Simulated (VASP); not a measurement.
All values below come from PBEsol GGA, VASP's PBE PAW potentials (set 64) (plane waves; VASP).

VASP input:

KPOINTS:
```
Automatic mesh
0
Gamma
12 12 4
0 0 0
```

**INCAR**
```
SYSTEM = VAl
PREC = Accurate
ENCUT = 400
EDIFF = 1E-6
NELM = 100
ALGO = Normal
LREAL = .FALSE.
LASPH = .TRUE.
ISMEAR = 1
SIGMA = 0.1
GGA = PS
LMAXMIX = 4
ISPIN = 2
MAGMOM = 2.0 2.0 0.0 0.0
LORBIT = 10
LWAVE = .FALSE.
LCHARG = .FALSE.
IBRION = 2
ISIF = 3
NSW = 60
EDIFFG = -0.02
```

POSCAR:
```
VAl
1.0
  2.7354631818   0.0000000000   0.0000000000
 -1.3677315909   2.3689805567   0.0000000000
  0.0000000000   0.0000000000   8.7058528106
V Al
2 2
direct
  0.0000000000   0.0000000000   0.0000000000
  0.0000000000   0.0000000000   0.5000000000
  0.3333330000   0.6666670000   0.2500000000
  0.6666670000   0.3333330000   0.7500000000
```

POTCAR, in this order: V_sv Al (PBE.64 set). Program: vasp_std.

### Question
Predict the energy per atom (σ→0), cell moment, band gap (on the k-mesh).

### Answer

```json
{
  "energy per atom (σ→0)": "-7.004 eV/atom",
  "cell_moment": "0.00 μB",
  "band gap (on the k-mesh)": "none (metal, semimetal or under 0.01 eV)"
}
```

File OSZICAR:
```
...
DAV:   2    -0.280177844373E+02    0.49419E-02   -0.72939E-03  5526   0.875E-01    0.232E-01
DAV:   3    -0.280169380449E+02    0.84639E-03   -0.32661E-03  5544   0.527E-01    0.129E-01
DAV:   4    -0.280168004945E+02    0.13755E-03   -0.51586E-04  5824   0.195E-01    0.391E-02
DAV:   5    -0.280167947712E+02    0.57233E-05   -0.44024E-05  5632   0.579E-02    0.623E-03
DAV:   6    -0.280167976727E+02   -0.29015E-05   -0.80065E-07  2982   0.868E-03    0.272E-03
DAV:   7    -0.280167993857E+02   -0.17131E-05   -0.19757E-07  2580   0.540E-03    0.631E-04
DAV:   8    -0.280167994083E+02   -0.22590E-07   -0.38534E-08  2580   0.211E-03
   2 F= -.28016799E+02 E0= -.28017329E+02  d E =-.673986E-03  mag=    -0.0000
```

The structure was generated: VAl was put into the NiAs type type (P6_3/mmc), which need not be its known phase. This run relaxes it. Symmetry was kept, so distortions that lower it aren't found. The start is the result of an earlier pass, and its volume barely changes here. At its c/a of 3.18 the cell is no longer NiAs-like with octahedra around V, but a close-packed stacking of V and Al layers with the same symmetry.
